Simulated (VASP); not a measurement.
VASP ran on this input.

**INCAR**
```
SYSTEM = ZrB2
PREC = Accurate
ENCUT = 520
EDIFF = 1E-6
NELM = 100
ALGO = Normal
LREAL = .FALSE.
LASPH = .TRUE.
ISMEAR = 1
SIGMA = 0.1
GGA = PE
LMAXMIX = 4
LWAVE = .FALSE.
LCHARG = .FALSE.
ISIF = 2
```

### KPOINTS
```
Automatic mesh
0
Gamma
3 3 3
0 0 0
```

POSCAR:
```
ZrB2
1
    3.0550779900    -5.2915511679     0.0000000000
    3.0550779900     5.2915511679     0.0000000000
    0.0000000000     0.0000000000     6.8040538200
Zr B
1 2
Direct
  0.0000000000   0.0000000000   0.0000000000
  0.3333330000   0.6666670000   0.5000000000
  0.6666670000   0.3333330000   0.5000000000
```

POTCAR, in this order: Zr_sv B (PBE.64 set). Program: vasp_std.

What VASP printed:

**standard output**
```
 POSCAR found type information on POSCAR ZrB
 POSCAR found :  2 types and       3 ions
 Reading from existing POTCAR
 Reading from existing POTCAR
 LDA part: xc-table for (Slater+PW92), standard interpolation
 POSCAR, INCAR and KPOINTS ok, starting setup
 WAVECAR not read
 entering main loop
       N       E                     dE             d eps       ncg     rms          rms(c)
DAV:   1     0.112769748628E+03    0.11277E+03   -0.67230E+03   188   0.105E+03
DAV:   2     0.325157665218E+00   -0.11244E+03   -0.11084E+03   181   0.218E+02
DAV:   3    -0.794342511247E+01   -0.82686E+01   -0.78953E+01   260   0.554E+01
DAV:   4    -0.849851114554E+01   -0.55509E+00   -0.55159E+00   256   0.117E+01
DAV:   5    -0.851658338024E+01   -0.18072E-01   -0.18050E-01   265   0.194E+00    0.835E+00
DAV:   6    -0.117796881615E+02   -0.32631E+01   -0.14987E+02   302   0.170E+01    0.119E+01
DAV:   7    -0.435819357649E+01    0.74215E+01   -0.20612E+01   231   0.168E+01    0.603E+00
DAV:   8    -0.434924295026E+01    0.89506E-02   -0.60971E+00   312   0.485E+00    0.194E+00
DAV:   9    -0.447907749061E+01   -0.12983E+00   -0.17247E+00   272   0.372E+00    0.183E+00
DAV:  10    -0.448045099199E+01   -0.13735E-02   -0.11800E-01   275   0.947E-01    0.197E+00
DAV:  11    -0.445963885137E+01    0.20812E-01   -0.34199E-01   312   0.110E+00    0.172E+00
DAV:  12    -0.556608957929E+01   -0.11065E+01   -0.11299E+01   296   0.591E+00    0.680E+00
DAV:  13    -0.509623099812E+01    0.46986E+00   -0.26113E-01   294   0.208E+00    0.615E+00
DAV:  14    -0.477847480465E+01    0.31776E+00   -0.27725E-01   296   0.108E+00    0.524E+00
DAV:  15    -0.438956628386E+01    0.38891E+00   -0.22167E+00   312   0.205E+00    0.974E-01
DAV:  16    -0.440429605603E+01   -0.14730E-01   -0.24474E-01   270   0.161E+00    0.825E-01
DAV:  17    -0.440267763914E+01    0.16184E-02   -0.16963E-01   283   0.767E-01    0.601E-01
DAV:  18    -0.439820360854E+01    0.44740E-02   -0.40676E-02   296   0.612E-01    0.258E-01
DAV:  19    -0.440062271164E+01   -0.24191E-02   -0.17059E-02   307   0.381E-01    0.518E-01
DAV:  20    -0.439723439240E+01    0.33883E-02   -0.15668E-02   281   0.263E-01    0.295E-01
DAV:  21    -0.439738676676E+01   -0.15237E-03   -0.11299E-03   273   0.149E-01    0.281E-01
DAV:  22    -0.440002566392E+01   -0.26389E-02   -0.12901E-02   312   0.212E-01    0.514E-01
DAV:  23    -0.439752784029E+01    0.24978E-02   -0.15070E-02   304   0.180E-01    0.142E-01
DAV:  24    -0.439756706133E+01   -0.39221E-04   -0.12766E-03   281   0.135E-01    0.635E-02
DAV:  25    -0.439772508075E+01   -0.15802E-03   -0.21122E-03   312   0.898E-02    0.993E-02
DAV:  26    -0.439765893070E+01    0.66150E-04   -0.25532E-04   224   0.651E-02    0.800E-02
DAV:  27    -0.439761031613E+01    0.48615E-04   -0.21530E-04   307   0.220E-02    0.356E-02
DAV:  28    -0.439761112669E+01   -0.81056E-06   -0.17505E-05   283   0.170E-02    0.298E-02
DAV:  29    -0.439760593557E+01    0.51911E-05   -0.43293E-05   297   0.970E-03    0.114E-02
DAV:  30    -0.439760624458E+01   -0.30901E-06   -0.62015E-06   236   0.776E-03

 -----------------------------------------------------------------------------
|                                                                             |
|               ----> ADVICE to this user running VASP <----                  |
|                                                                             |
|     Your highest band is occupied at some k-points! Unless you are          |
|     performing a calculation for an insulator or semiconductor, without     |
|     unoccupied bands, you have included TOO FEW BANDS!! Please increase     |
|     the parameter NBANDS in file INCAR to ensure that the highest band      |
|     is unoccupied at all k-points. It is always recommended to include      |
|     a few unoccupied bands to accelerate the convergence of                 |
|     molecular-dynamics runs (even for insulators or semiconductors),        |
|     since the presence of unoccupied bands improves wavefunction            |
|     prediction and helps to suppress 'band-crossings'.                      |
|                                                                             |
 -----------------------------------------------------------------------------

   1 F= -.43976062E+01 E0= -.43971244E+01  d E =-.144546E-02
```

File OUTCAR:
```
------------------------ aborting loop because EDIFF is reached ----------------------------------------
  FORCE on cell =-STRESS in cart. coord.  units (eV):
  Direction    XX          YY          ZZ          XY          YZ          ZX
  --------------------------------------------------------------------------------------
  Total       -5.3287510     -5.3287528     -4.8220024      0.0000000      0.0000000      0.0000000
  in kB      -38.8090466    -38.8090594    -35.1184197      0.0000000      0.0000000      0.0000000
  external PRESSURE =     -37.5788419 kB  Pullay stress =       0.0000000 kB
  volume of cell :      219.99
      direct lattice vectors                 reciprocal lattice vectors
     3.055077990 -5.291551168  0.000000000     0.163661943 -0.094490251  0.000000000
     3.055077990  5.291551168  0.000000000     0.163661943  0.094490251  0.000000000
     0.000000000  0.000000000  6.804053820     0.000000000  0.000000000  0.146971207
 POSITION                                       TOTAL-FORCE (eV/Angst)
 -----------------------------------------------------------------------------------
      0.00000      0.00000      0.00000        -0.000000      0.000000      0.000000
      3.05508      1.76385      3.40203        -0.000000      0.000000      0.000000
      3.05508     -1.76385      3.40203         0.000000      0.000000      0.000000
 -----------------------------------------------------------------------------------
    total drift:                                0.000000      0.000000      0.000000
  FREE ENERGIE OF THE ION-ELECTRON SYSTEM (eV)
  ---------------------------------------------------
  free  energy   TOTEN  =        -4.3976062446 eV

  energy  without entropy=       -4.3961607825  energy(sigma->0) =       -4.39712442
```
(Selected blocks of OUTCAR.)

Problem. Read the log: what went wrong, and how is it fixed?

Solution. The cause: the lattice was typed in bohr, and VASP reads ångström. The run ends without an error. Against the sound run, the energy per atom (σ→0) rises by 6.838 eV/atom; the pressure goes up by 8.02 GPa; the volume increases by 570 %. To mend it, correct POSCAR, correct KPOINTS.
### POSCAR
```
ZrB2
1
    1.6167000000    -2.8002070000     0.0000000000
    1.6167000000     2.8002070000     0.0000000000
    0.0000000000     0.0000000000     3.6006000000
Zr B
1 2
Direct
  0.0000000000   0.0000000000   0.0000000000
  0.3333330000   0.6666670000   0.5000000000
  0.6666670000   0.3333330000   0.5000000000
```
KPOINTS:
```
Automatic mesh
0
Gamma
8 8 7
0 0 0
```
The mended run (PBE GGA, plane waves, VASP's PBE PAW potentials (set 64)) converges, and its OSZICAR ends with
```
   1 F= -.24910829E+02 E0= -.24910691E+02  d E =-.416106E-03
```

The compound is ZrB2 in the AlB2 type structure. The cell was not relaxed at this level: the mended one is still somewhat too large for PBE, with a pressure of −11.8 GPa. Only for that reason does the pressure go up in the wrong cell (to −3.76 GPa); from a relaxed cell it would fall. The warning that the highest band is occupied came only from the run with the wrong cell. The mended run, with the same number of bands, doesn't give it.
